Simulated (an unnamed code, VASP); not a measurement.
# Cross-check of GeS (honeycomb GeS, 2 layers, AA stacking) between VASP and the unnamed code, part 2 of 2

One calculation is typed for both programs; each brings its own data sets. How far apart do they land? The structure shown is the start of the unnamed-code relaxation below; VASP solves that cell, so the two are compared at the walk's first step.

VASP 6.6.1 and the unnamed code.

So far: Starting point; the unnamed code: relaxation, PBE with D3(BJ).

**3. VASP: single point, PBE with D3(BJ), start cell**

Level of this step: PBE with D3(BJ); plane waves and PAW (S, Ge_d) (VASP).

The same cell, functional, mesh and smearing now go to VASP, with its own data sets.

Lines of VASP's logs that name or quote its potential files are left out.

The input, INCAR:

```
SYSTEM = GeS
PREC = Accurate
ENCUT = 410
EDIFF = 1E-06
NELM = 120
ISMEAR = -1
SIGMA = 0.05
LREAL = .FALSE.
ALGO = Normal
GGA = PE
IVDW = 12
NBANDS = 26
LORBIT = 11
LWAVE = .FALSE.
LCHARG = .FALSE.
ISIF = 2
LDIPOL = .TRUE.
IDIPOL = 3
DIPOL = 0.5 0.5 0.5
LVHAR = .TRUE.
LASPH = .TRUE.
GGA_COMPAT = .FALSE.
EFERMI = MIDGAP
NELMDL = -8
```

The input, POSCAR:

```
GeS
1.0
    3.4900000000      0.0000000000      0.0000000000
   -1.7450000000      3.0224290000      0.0000000000
    0.0000000000      0.0000000000     23.0200000000
S Ge
2 2
Direct
    0.6666666115      0.3333332230      0.3692441355
    0.6666666115      0.3333332230      0.5716768028
    0.3333332230      0.6666664461      0.4283231972
    0.3333332230      0.6666664461      0.6307558645
```

The input, KPOINTS:

```
Automatic mesh
0
Gamma
12 12 1
0 0 0
```

The projector-augmented-wave data sets are S and Ge_d (PBE family, release 64).

The run is started by

```
> mpirun -np 1 vasp_std
```

Numbers of over 12 decimals in the logs are rounded to 6 here.

Log:

```text
[banner, memory and clock lines left out]
running    1 mpi-ranks, on    1 nodes
 distrk:  each k-point on    1 cores,    1 groups
 distr:  one band on    1 cores,    1 groups

 POSCAR found type information on POSCAR S Ge
 POSCAR found :  2 types and       4 ions
 LDA part: xc-table for (Slater+PW92), standard interpolation
 POSCAR, INCAR and KPOINTS ok, starting setup
 FFT: planning ... GRIDC
 FFT: planning ... GRID_SOFT
 FFT: planning ... GRID
 WAVECAR not read
 entering main loop
       N       E                     dE             d eps       ncg     rms          rms(c)
DAV:   1     0.304808828131E+03    0.30481E+03   -0.17788E+04  1166   0.181E+03
DAV:   2     0.299401367504E+02   -0.27487E+03   -0.26898E+03  1138   0.386E+02
DAV:   3    -0.168055574686E+02   -0.46746E+02   -0.46253E+02  1454   0.152E+02
DAV:   4    -0.184921864616E+02   -0.16866E+01   -0.16825E+01  1178   0.361E+01
DAV:   5    -0.185595961074E+02   -0.67410E-01   -0.67387E-01  1566   0.668E+00
DAV:   6    -0.185606588465E+02   -0.10627E-02   -0.10627E-02  1534   0.682E-01
DAV:   7    -0.185606990461E+02   -0.40200E-04   -0.40200E-04  1578   0.116E-01
DAV:   8    -0.185607013247E+02   -0.22786E-05   -0.22784E-05  1534   0.258E-02    0.904E+00
DAV:   9    -0.181183742254E+02    0.44233E+00   -0.15239E+00  1316   0.877E+00    0.623E+00
DAV:  10    -0.181082366261E+02    0.10138E-01   -0.63050E-01  1196   0.395E+00    0.135E+00
DAV:  11    -0.181028119983E+02    0.54246E-02   -0.86719E-02  1138   0.182E+00    0.562E-01
DAV:  12    -0.181006126410E+02    0.21994E-02   -0.96919E-03  1424   0.512E-01    0.223E-01
DAV:  13    -0.181001806607E+02    0.43198E-03   -0.39323E-03  1358   0.302E-01    0.817E-02
DAV:  14    -0.181002012439E+02   -0.20583E-04   -0.50866E-04  1288   0.138E-01    0.363E-02
[...]
DAV:  19    -0.181004265438E+02   -0.36108E-04   -0.20823E-06   868   0.533E-03    0.420E-03
DAV:  20    -0.181004487763E+02   -0.22232E-04   -0.42749E-06   884   0.474E-03    0.164E-03
DAV:  21    -0.181004546551E+02   -0.58787E-05   -0.56765E-07   924   0.248E-03    0.127E-03
DAV:  22    -0.181004562901E+02   -0.16351E-05   -0.34164E-08   784   0.136E-03    0.466E-04
DAV:  23    -0.181004624062E+02   -0.61160E-05   -0.31704E-07   836   0.151E-03    0.549E-04
DAV:  24    -0.181004640791E+02   -0.16729E-05   -0.64110E-08   866   0.984E-04    0.336E-04
DAV:  25    -0.181004656772E+02   -0.15982E-05   -0.64920E-08   748   0.744E-04    0.122E-04
DAV:  26    -0.181004659917E+02   -0.31453E-06   -0.65026E-09   676   0.443E-04
   1 F= -.19006979E+02 E0= -.19006979E+02  d E =-.194824E-06
```

OUTCAR, selected parts (step 3):

```text
ion  position               nearest neighbor table
   1  0.667  0.333  0.369-   3 2.43   3 2.43   3 2.43
   2  0.667  0.333  0.572-   4 2.43   4 2.43   4 2.43
   3  0.333  0.667  0.428-   1 2.43   1 2.43   1 2.43
   4  0.333  0.667  0.631-   2 2.43   2 2.43   2 2.43

  LATTYP: Found a hexagonal cell.
 ALAT       =     3.4900000000
 C/A-ratio  =     6.5959885387

 Subroutine GETGRP returns: Found  6 space group operations
 (whereof  6 operations were pure point group operations)

The static configuration has the point symmetry C_3v.

 Found     19 irreducible k-points:

   k-points           NKPTS =     19   k-points in BZ     NKDIM =     19   number of bands    NBANDS=     26

   dimension x,y,z NGX =    24 NGY =   24 NGZ =  160
   dimension x,y,z NGXF=    48 NGYF=   48 NGZF=  320

   ENCUT  =  410.0 eV  30.13 Ry    5.49 a.u.   5.76  5.76 38.01*2*pi/ulx,y,z

   NELECT =      40.0000    total number of electrons

 k-points in reciprocal lattice and weights: Automatic mesh
   0.00000000  0.00000000  0.00000000       0.007
   0.08333333  0.00000000  0.00000000       0.042
   0.16666667 -0.00000000  0.00000000       0.042
   0.25000000 -0.00000000  0.00000000       0.042
   0.33333333 -0.00000000  0.00000000       0.042
   0.41666667  0.00000000  0.00000000       0.042
   0.50000000 -0.00000000  0.00000000       0.021
   0.08333333  0.08333333  0.00000000       0.042
   0.16666667  0.08333333  0.00000000       0.083
[...]
0.33333333  0.25000000  0.00000000       0.083
   0.33333333  0.33333333  0.00000000       0.014

 dipolmoment           0.000000      0.000000     -0.085304 electrons x Angstroem

 average (electrostatic) potential at core
       1 -92.9934       2 -93.7675       3 -80.4722       4 -81.2079

 E-fermi :  -1.3148

 k-point     1 :       0.0000    0.0000    0.0000
  band No.  band energies     occupation
    ...
     16      -3.4528      2.00000
     17      -3.4528      2.00000
     18      -2.6838      2.00000
     19      -2.6838      2.00000
     20      -2.1831      2.00000
     21      -0.0052      0.00000
     22       1.0605      0.00000
     23       2.1473      0.00000
     24       2.1473      0.00000
     25       2.4928      0.00000
    ...

 k-point     2 :       0.0833    0.0000    0.0000
  band No.  band energies     occupation
    ...
     16      -3.5767      2.00000
     17      -3.4938      2.00000
     18      -3.2822      2.00000
     19      -2.8078      2.00000
     20      -2.0893      2.00000
     21       0.3449      0.00000
     22       1.3327      0.00000
     23       1.9868      0.00000
     24       2.2671      0.00000
     25       2.6289      0.00000
    ...

 k-point     3 :       0.1667   -0.0000    0.0000
  band No.  band energies     occupation
    ...
     16      -4.3438      2.00000
     17      -3.8815      2.00000
     18      -3.3554      2.00000
     19      -3.1130      2.00000
     20      -2.0528      2.00000
     21       0.3491      0.00000
     22       1.2173      0.00000
     23       1.9630      0.00000
     24       2.4988      0.00000
     25       2.8744      0.00000
    ...

 Edisp (eV)   -0.90651

  Total      -0.47455    -0.47455    -0.38144     0.00000     0.00000     0.00000
  in kB      -3.13117    -3.13117    -2.51682     0.00000     0.00000     0.00000
  external pressure =       -2.93 kB  Pullay stress =        0.00 kB

  energy-cutoff  :      410.00
  volume of cell :      242.82
      direct lattice vectors                 reciprocal lattice vectors
     3.490000000  0.000000000  0.000000000     0.286532951  0.165429858  0.000000000
    -1.745000000  3.022429000  0.000000000     0.000000000  0.330859716  0.000000000
     0.000000000  0.000000000 23.020000000     0.000000000  0.000000000  0.043440487

 POSITION                                       TOTAL-FORCE (eV/Angst)
 -----------------------------------------------------------------------------------
      1.74500      1.00748      8.50000        -0.000000      0.000000      0.040531
      1.74500      1.00748     13.16000        -0.000000      0.000000     -0.018092
     -0.00000      2.01495      9.86000         0.000000      0.000000      0.009688
     -0.00000      2.01495     14.52000         0.000000     -0.000000     -0.032127
 -----------------------------------------------------------------------------------
    total drift:                                0.000001      0.001107     -0.002134

  FREE ENERGIE OF THE ION-ELECTRON SYSTEM (eV)
  ---------------------------------------------------
  free  energy   TOTEN  =       -19.0069790613 eV

  energy  without entropy=      -19.0069788665  energy(sigma->0) =      -19.00697896

 vacuum level on the upper side and lower side of the slab         2.770         4.233

 total charge
# of ion       s       p       d       tot
------------------------------------------
    1        1.364   2.312   0.000   3.676
    2        1.365   2.309   0.000   3.674
    3        1.282   0.875  10.032  12.190
    4        1.281   0.877  10.031  12.190
--------------------------------------------------
tot          5.293   6.373  20.063  31.730

[... 3 further parts left out ...]
```

**4. Side by side**

Known differences besides the potentials themselves: the cutoff is 420 eV in the unnamed code and 410 eV in VASP. Total energies have different zeros and are not compared.

The largest component of a force difference here is 11 meV/Å. Where the cell holds vacuum, a pressure given here is an average over it and none of the material.

**5. Outcome**

| Quantity | Value |
| --- | --- |
| r.m.s. force difference (single point, PBE with D3(BJ), start cell) | 5.3 meV/Å |

In words: The r.m.s. force difference is 5.3 meV/Å (single point, PBE with D3(BJ), start cell), within the 12 meV/Å picked in this series as the mark of a large difference. Such differences can come from data sets, numerical settings and the points named under the comparisons, not from the functional's error against experiment.

[Lines on the potential files, build, host, timing and source positions are cut from VASP's logs without a mark.]

[Logs are printed without paths, hosts, clocks, repeated set-up lines and the standing remarks that a program may print on its own settings, such as how far it seeks lower states.]

[Hosts, paths, dates, database ids (printed as entryN), source tags and the programs' standing remarks are cut or masked in the printed files.]

[VASP runs that did not converge can be left out without a line of their own.]
